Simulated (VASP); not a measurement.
Consider the following.

```
Mg2Si
1.0
    0.00000     3.22448     3.22448
    3.22448     0.00000     3.22448
    3.22448     3.22448     0.00000
Mg Si
2 1
Direct
  0.25000   0.25000   0.25000
  0.75000   0.75000   0.75000
  0.00000   0.00000   0.00000
```

Method: AM05 GGA, VASP's PBE PAW potentials (set 64) (plane waves; VASP). Numerical set-up: 520 eV cut-off, 6×6×6 Γ-centred mesh, Gaussian smearing of 0.050 eV, potentials Mg Si.

Question: Give the stress tensor in GPa (positive for a compressed cell).

Answer: 
```
-2.90   0.00   0.00
 0.00  -2.90   0.00
 0.00   0.00  -2.90
```
The pressure is its mean diagonal, -2.90 GPa.

The compound is Mg2Si in the antifluorite structure. This cell is one point of a volume scan, at 1.06 of the reference volume.
